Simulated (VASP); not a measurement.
# Band-edge properties of BaH2, part 11 of 11

Wanted: where the band edges of BaH2 lie, how heavy the carriers are and how strain moves the gap. The cell is generated by rule, not measured, and may not be a known phase.

VASP 6.6.1, plane waves and PAW; the level of theory is named at each step.

So far, least gap on mesh and path (eV): step 3 (bands on a dense mesh) 1.41; step 18 (k-mesh 8×8×6, points per path segment 16, strain along y -0.5 %) 1.38; step 20 (k-mesh 8×8×6, points per path segment 16, strain along y 0.5 %) 1.43; step 22 (k-mesh 8×8×6, points per path segment 16, strain along z -0.5 %) 1.40; step 24 (k-mesh 8×8×6, points per path segment 16, strain along z 0.5 %) 1.41.

The structure was built from a prototype and need not be the compound's stable phase.

### Step 26. Orbitals for bands with HSE06

This step: PBE; plane waves and PAW (Ba_sv, H); invented cell (VASP 6.6.1).

The hybrid starts from PBE orbitals, which saves many expensive cycles.

Input file INCAR:

```
SYSTEM = BaH2
PREC = Accurate
ENCUT = 400
EDIFF = 1E-05
NELM = 100
ISMEAR = 0
SIGMA = 0.02
LREAL = .FALSE.
ALGO = Normal
GGA = PE
NBANDS = 12
LORBIT = 11
LWAVE = .TRUE.
LCHARG = .FALSE.
KPAR = 4
```

Input file POSCAR:

```
BaH2
1.0
    3.8890879980      0.0000000000      0.0000000000
   -1.9445439990      3.3680490030      0.0000000000
    0.0000000000      0.0000000000      6.0754300000
Ba H
1 2
Direct
    0.0000000000      0.0000000000      0.0000000000
    0.3333333330      0.6666666670      0.1933749905
    0.6666666670      0.3333333330      0.8066250095
```

Input file KPOINTS:

```
Automatic mesh
0
Gamma
4 4 4
0 0 0
```

PAW data sets: Ba_sv and H (PBE family, release 64).

Launch:

```console
mpirun -np 4 vasp_std
```

The log of the run:

```text
[banner, memory and clock lines left out]
running    4 mpi-ranks, on    1 nodes
 distrk:  each k-point on    1 cores,    4 groups
 distr:  one band on    1 cores,    1 groups

 POSCAR found type information on POSCAR BaH
 POSCAR found :  2 types and       3 ions
 LDA part: xc-table for (Slater+PW92), standard interpolation
 POSCAR, INCAR and KPOINTS ok, starting setup
 FFT: planning ... GRIDC
 FFT: planning ... GRID_SOFT
 FFT: planning ... GRID
 WAVECAR not read
 entering main loop
       N       E                     dE             d eps       ncg     rms          rms(c)
DAV:   1     0.599823245937E+02    0.59982E+02   -0.42250E+03   312   0.658E+02
DAV:   2    -0.649164427616E+01   -0.66474E+02   -0.63822E+02   424   0.143E+02
DAV:   3    -0.103901357792E+02   -0.38985E+01   -0.38822E+01   416   0.391E+01
DAV:   4    -0.105073561634E+02   -0.11722E+00   -0.11715E+00   444   0.603E+00
DAV:   5    -0.105100822708E+02   -0.27261E-02   -0.27259E-02   428   0.806E-01    0.649E+00
DAV:   6    -0.940197045446E+01    0.11081E+01   -0.81946E-01   356   0.424E+00    0.346E+00
DAV:   7    -0.904856664905E+01    0.35340E+00   -0.11831E+00   368   0.470E+00    0.791E-01
DAV:   8    -0.907093264425E+01   -0.22366E-01   -0.78243E-02   344   0.149E+00    0.266E-01
DAV:   9    -0.907971563970E+01   -0.87830E-02   -0.24363E-02   336   0.713E-01    0.150E-01
DAV:  10    -0.908028661841E+01   -0.57098E-03   -0.12183E-03   368   0.165E-01    0.444E-02
DAV:  11    -0.908083108279E+01   -0.54446E-03   -0.55893E-04   320   0.131E-01    0.321E-02
DAV:  12    -0.908084184855E+01   -0.10766E-04   -0.63247E-05   416   0.385E-02    0.689E-03
DAV:  13    -0.908084825143E+01   -0.64029E-05   -0.18169E-05   328   0.217E-02
   1 F= -.90808483E+01 E0= -.90808483E+01  d E =-.717411E-22
 writing wavefunctions
```

The job ended after 5.6 s (4 MPI ranks of AMD EPYC 7R43, shared host; peak memory 0.53 GiB).

From OUTCAR (step 26):

```text
   k-points           NKPTS =     13   k-points in BZ     NKDIM =     13   number of bands    NBANDS=     12

   NELECT =      12.0000    total number of electrons

 E-fermi :  -0.7803

 k-point     1 :       0.0000    0.0000    0.0000
  band No.  band energies     occupation
    ...
      2     -13.1756      2.00000
      3     -12.4335      2.00000
      4     -12.4335      2.00000
      5      -3.8434      2.00000
      6      -1.1378      2.00000
      7       1.0602      0.00000
      8       2.9465      0.00000
      9       2.9465      0.00000
     10       5.5938      0.00000
     11       5.5938      0.00000
    ...

  Total        3.6260148      3.6260148     -0.0349792     -0.0000000      0.0000000      0.0000000
  in kB       73.0023701     73.0023701     -0.7042343     -0.0000000      0.0000000      0.0000000
  external PRESSURE =      48.4335020 kB  Pullay stress =       0.0000000 kB

 POSITION                                       TOTAL-FORCE (eV/Angst)
 -----------------------------------------------------------------------------------
      0.00000      0.00000      0.00000         0.000000      0.000000      0.000000
     -0.00000      2.24537      1.17484         0.000000     -0.000000      0.067682
      1.94454      1.12268      4.90059        -0.000000      0.000000     -0.067682
 -----------------------------------------------------------------------------------
    total drift:                               -0.000000     -0.000000     -0.000000

  FREE ENERGIE OF THE ION-ELECTRON SYSTEM (eV)
  ---------------------------------------------------
  free  energy   TOTEN  =        -9.0808482514 eV

  energy  without entropy=       -9.0808482514  energy(sigma->0) =       -9.08084825

[... 6 parts as in an earlier step ...]

[... 10 further parts left out ...]
```

A gap read on the k-mesh alone can miss the band edges.

This step gave:

| Item | Value |
| --- | --- |
| bands | 12 |
| irreducible k-points | 13 |
| free energy (TOTEN) | -9.081 eV |
| Fermi energy | -0.7803 eV |
| pressure | 4.843 GPa |
| gap on the k-mesh | 1.613 eV |
| least direct gap on the k-mesh | 1.613 eV |

Force by atom:

```csv
atom,x (eV/Å),y (eV/Å),z (eV/Å),size
Ba1,0.0000,0.0000,0.0000,0.0000
H2,0.0000,0.0000,0.0677,0.0677
H3,0.0000,0.0000,-0.0677,0.0677
```

At this level the gap is 1.61 eV on the k-mesh of the self-consistent run, which can miss the band edges.

### Step 27. Bands with HSE06

This step: HSE06; plane waves and PAW (Ba_sv, H); invented cell (VASP 6.6.1).

A quarter of screened exact exchange corrects much of the semilocal gap error; its cost forces a coarser mesh.

Input file INCAR:

```
SYSTEM = BaH2
PREC = Accurate
ENCUT = 400
EDIFF = 1E-06
NELM = 100
ISMEAR = 0
SIGMA = 0.02
LREAL = .FALSE.
ALGO = Normal
LHFCALC = .TRUE.
AEXX = 0.25
GGA = PE
HFSCREEN = 0.2
LASPH = .TRUE.
NBANDS = 12
PRECFOCK = Fast
LORBIT = 11
LWAVE = .FALSE.
LCHARG = .FALSE.
KPAR = 4
ISIF = 2
```

POSCAR is that of step 26.

KPOINTS is that of step 26.

Input file KPOINTS_OPT:

```
Line mode
8
Line-mode
Reciprocal
  0.00000000   0.00000000   0.00000000 GAMMA
  0.50000000   0.00000000   0.00000000 M

  0.50000000   0.00000000   0.00000000 M
  0.33333333   0.33333333   0.00000000 K

  0.33333333   0.33333333   0.00000000 K
  0.00000000   0.00000000   0.00000000 GAMMA

  0.00000000   0.00000000   0.00000000 GAMMA
  0.00000000   0.00000000   0.50000000 A

  0.00000000   0.00000000   0.50000000 A
  0.50000000   0.00000000   0.50000000 L

  0.50000000   0.00000000   0.50000000 L
  0.33333333   0.33333333   0.50000000 H

  0.33333333   0.33333333   0.50000000 H
  0.00000000   0.00000000   0.50000000 A

  0.50000000   0.00000000   0.50000000 L
  0.50000000   0.00000000   0.00000000 M

  0.33333333   0.33333333   0.00000000 K
  0.33333333   0.33333333   0.50000000 H
```

The run starts from files that an earlier step left in the folder.

Launch:

```console
mpirun -np 4 vasp_std
```

The log of the run:

```text
[banner, memory and clock lines left out]
running    4 mpi-ranks, on    1 nodes
 distrk:  each k-point on    1 cores,    4 groups
 distr:  one band on    1 cores,    1 groups

 POSCAR found type information on POSCAR BaH
 POSCAR found :  2 types and       3 ions
 LDA part: xc-table for (Slater+PW92), standard interpolation
 found WAVECAR, reading the header
 POSCAR, INCAR and KPOINTS ok, starting setup
 FFT: planning ... GRIDC
 FFT: planning ... GRID_SOFT
 FFT: planning ... GRID
 reading WAVECAR
 the WAVECAR file was read successfully
 initial charge from wavefunction
 entering main loop
       N       E                     dE             d eps       ncg     rms          rms(c)
DAV:   1    -0.102545293513E+02   -0.10255E+02   -0.17985E-01   340   0.293E+00    0.233E-01
DAV:   2    -0.102572782381E+02   -0.27489E-02   -0.14333E-02   412   0.601E-01    0.274E-01
DAV:   3    -0.102569802726E+02    0.29797E-03   -0.48243E-04   372   0.143E-01    0.172E-01
DAV:   4    -0.102568823215E+02    0.97951E-04   -0.26492E-04   360   0.890E-02    0.101E-01
DAV:   5    -0.102568820351E+02    0.28645E-06   -0.88273E-05   404   0.483E-02    0.577E-02
DAV:   6    -0.102568882391E+02   -0.62040E-05   -0.15735E-05   392   0.207E-02    0.338E-02
DAV:   7    -0.102568912574E+02   -0.30183E-05   -0.23126E-06   396   0.876E-03    0.200E-02
DAV:   8    -0.102568926426E+02   -0.13852E-05   -0.36527E-07   296   0.399E-03    0.120E-02
DAV:   9    -0.102568933154E+02   -0.67276E-06   -0.11415E-07   208   0.250E-03
   1 F= -.10256893E+02 E0= -.10256893E+02  d E =-.229072E-34
 Start KPOINTS_OPT (optional k-point list driver)
k-point batch [1-13\72]
       N       E                     dE             ncg
DAV:   1    -0.111205278055E+04   -0.42786E+04      312
DAV:   2    -0.197692222104E+04   -0.86487E+03      380
DAV:   3    -0.205735823407E+04   -0.80436E+02      384
DAV:   4    -0.205971145410E+04   -0.23532E+01      456
DAV:   5    -0.205976089165E+04   -0.49438E-01      428
DAV:   6    -0.205976194585E+04   -0.10542E-02      480
DAV:   7    -0.205976196306E+04   -0.17217E-04      444
DAV:   8    -0.205976196318E+04   -0.11853E-06      280
[...]
k-point batch [66-72\72]
       N       E                     dE             ncg
DAV:   1     0.149296105104E+04   -0.32965E+04      168
DAV:   2     0.108491187092E+04   -0.40805E+03      196
DAV:   3     0.105039967159E+04   -0.34512E+02      216
DAV:   4     0.104943249974E+04   -0.96717E+00      228
DAV:   5     0.104940214378E+04   -0.30356E-01      260
DAV:   6     0.104940154497E+04   -0.59881E-03      260
DAV:   7     0.104940154071E+04   -0.42612E-05      240
DAV:   8     0.104940154067E+04   -0.35603E-07      180
```

Run time: 5.1 min. Hardware: 4 MPI ranks; peak memory 1.1 GiB; 20 min of CPU time.

Parts of OUTCAR (step 27):

```text
   k-points           NKPTS =     13   k-points in BZ     NKDIM =     64   number of bands    NBANDS=     12

   NELECT =      12.0000    total number of electrons

  exchange ACFDT corr.  =         0.00000000  see jH, gK, PRB 81, 115126

 E-fermi :  -1.4447

 k-point     1 :       0.0000    0.0000    0.0000
  band No.  band energies     occupation
    ...
      2     -14.5252      2.00000
      3     -13.7301      2.00000
      4     -13.7301      2.00000
      5      -4.7698      2.00000
      6      -1.8517      2.00000
      7       1.3817      0.00000
      8       3.4417      0.00000
      9       3.4417      0.00000
     10       6.2604      0.00000
     11       6.2604      0.00000
    ...

  Total        3.6384906      3.6384906     -0.0775506      0.0000000      0.0000000     -0.0000000
  in kB       73.2535445     73.2535445     -1.5613222      0.0000000      0.0000000     -0.0000000
  external PRESSURE =      48.3152556 kB  Pullay stress =       0.0000000 kB

 POSITION                                       TOTAL-FORCE (eV/Angst)
 -----------------------------------------------------------------------------------
      0.00000      0.00000      0.00000        -0.000000      0.000000      0.000000
     -0.00000      2.24537      1.17484         0.000000     -0.000000      0.046585
      1.94454      1.12268      4.90059        -0.000000      0.000000     -0.046585
 -----------------------------------------------------------------------------------
    total drift:                               -0.000000     -0.000000     -0.000000

  FREE ENERGIE OF THE ION-ELECTRON SYSTEM (eV)
  ---------------------------------------------------
  free  energy   TOTEN  =       -10.2568933154 eV

  energy  without entropy=      -10.2568933154  energy(sigma->0) =      -10.25689332

[... 7 parts as in an earlier step ...]

[... 9 further parts left out ...]
```

The k-mesh is coarse for exact exchange; levels may shift by about 0.1 eV on a finer one.

Numbers from this step:

* SCF cycles: 9
* free energy (TOTEN): -10.26 eV
* Fermi energy: -1.445 eV
* pressure: 4.832 GPa
* least gap on mesh and path: 2.682 eV
* least direct gap on mesh and path: 2.682 eV

Electronic bands along the path, in eV, zero at the valence-band top; v1 is the highest filled band, c1 the lowest empty one:

```
          point     v2     v1    c1    c2    c3    c4
              Γ  -3.16  -0.24  3.00  5.06  5.06  7.88
0.43 of the way  -2.25  -1.03  3.64  4.44  6.18  7.35
              M  -2.49  -0.13  2.92  4.93  6.63  7.24
0.43 of the way  -2.17  -0.43  3.31  5.09  5.65  8.00
              K  -1.27  -1.27  4.49  4.49  5.37  7.80
0.57 of the way  -1.95  -1.25  3.88  4.28  6.33  6.60
              Γ  -3.16  -0.24  3.00  5.06  5.06  7.88
0.43 of the way  -3.07  -0.43  3.41  5.06  5.06  7.19
              A  -2.91  -0.73  4.51  5.07  5.07  5.51
0.43 of the way  -2.03  -1.26  3.79  5.18  6.20  6.31
              L  -2.56   0.00  2.68  6.29  6.46  6.46
0.43 of the way  -2.23  -0.35  3.08  5.53  6.40  7.25
              H  -1.31  -1.31  4.32  4.32  6.63  7.91
0.43 of the way  -1.74  -1.19  3.63  5.35  5.82  6.71
              A  -2.91  -0.73  4.51  5.07  5.07  5.51
      jump to L  -2.56   0.00  2.68  6.29  6.46  6.46
0.43 of the way  -2.53  -0.05  2.78  5.44  6.53  7.22
              M  -2.49  -0.13  2.92  4.93  6.63  7.24
      jump to K  -1.27  -1.27  4.49  4.49  5.37  7.80
0.57 of the way  -1.29  -1.29  4.38  4.38  5.93  8.52
              H  -1.31  -1.31  4.32  4.32  6.63  7.91
```

Of the projections kept (Ba, H), the largest for each band there; the rest of the weight can lie on other orbitals:

```
point      v2      v1       c1       c2       c3       c4
    Γ  H 0.66  H 0.80  Ba 0.98  Ba 0.99  Ba 0.99  Ba 1.00
    M  H 0.60  H 0.72  Ba 0.98  Ba 0.99  Ba 0.98   H 0.56
    K  H 0.62  H 0.62  Ba 0.99  Ba 0.99  Ba 0.99  Ba 0.95
    Γ  H 0.66  H 0.80  Ba 0.98  Ba 0.99  Ba 0.99  Ba 1.00
    A  H 0.64  H 0.76  Ba 0.96  Ba 0.99  Ba 0.99   H 0.97
    L  H 0.61  H 0.73  Ba 0.99  Ba 0.99  Ba 0.95  Ba 0.98
```

The electronic bands as a text plot (rows in eV, shown from -3.2 to 5.5 only):

```
    5.3 | +        ++++++    +     ++ +      +    +++ +++ +  +
    5.0 |++    ++++          ++++++  +           +   +  +  ++
    4.6 |  ++ +     +++++  ++      ++         + +     +++    +
    4.2 |    +      + +  ++       +  +         +              +++
    3.9 |    +         ++++      +    +       + +   ++
    3.5 |   + +    +       ++   +      +     +   +++
    3.2 |+++   +  +          +++        +   +
    2.8 |       ++                       +++             ++++
    2.4 |
    2.1 |
    1.7 |
    1.4 |
    1.0 |
    0.6 |
    0.3 |
   -0.1 |*      **            *          ***             ****
   -0.4 | *    *  *          * **       *   **
   -0.8 |  *  *    *       **    ****           **    ***
   -1.2 |   **      ***** *          ***      **  ** *       ****
   -1.5 |           * ****                    * *   *
   -1.9 |    *     *      *           **     *   ***
   -2.3 |   * **  *                  *  *   *        *
   -2.6 |  *    **         **      **    ***          ** ****
   -3.0 |**                  ******                     *
         Γ      M    K        Γ   A       L    H       A|L M|K  H
```

At this level the gap is 2.68 eV.

### Step 28. Outcome

```yaml
gap_pbesol: 1.41 eV
gap_with_spin_orbit_coupling: 1.40 eV
gap_hse06_without_spin_orbit_coupling: 2.68 eV
electron_masses_over_edge_bands_and_x_y_z_with_spin_orbit_coupling: 0.43 to 1.7 electron masses
hole_masses_over_edge_bands_and_x_y_z_with_spin_orbit_coupling: 0.40 to 2.7 electron masses
mean_electronic_dielectric_constant: 3.37
```

In words: In this P-3m1 structure, which need not be the stable phase, the PBEsol gap is 1.41 eV and direct. Spin-orbit coupling changes the gap by -0.01 eV. HSE06, on a coarser mesh, gives 2.68 eV, 1.28 eV more. The two step lengths give masses within 1 % of each other, so the edges are near parabolic along x, y and z; other directions were not tested. Stretching all axes by 0.5 % moves the gap by +57 meV. Where a small direct gap sets a mass, a semilocal functional that makes the gap too small makes the mass too light; phonons, excitons and temperature are left out.

[Lines on the potential files, build, host, timing and source positions are cut from VASP's logs without a mark.]

[Logs are printed without paths, hosts, clocks, repeated set-up lines and the standing remarks that a program may print on its own settings, such as how far it seeks lower states.]

[Hosts, paths, dates, database ids (printed as entryN), source tags and the programs' standing remarks are cut or masked in the printed files.]

[In band tables of VASP the shares of atoms and orbitals are scaled to a sum of 1 inside the atoms' spheres.]
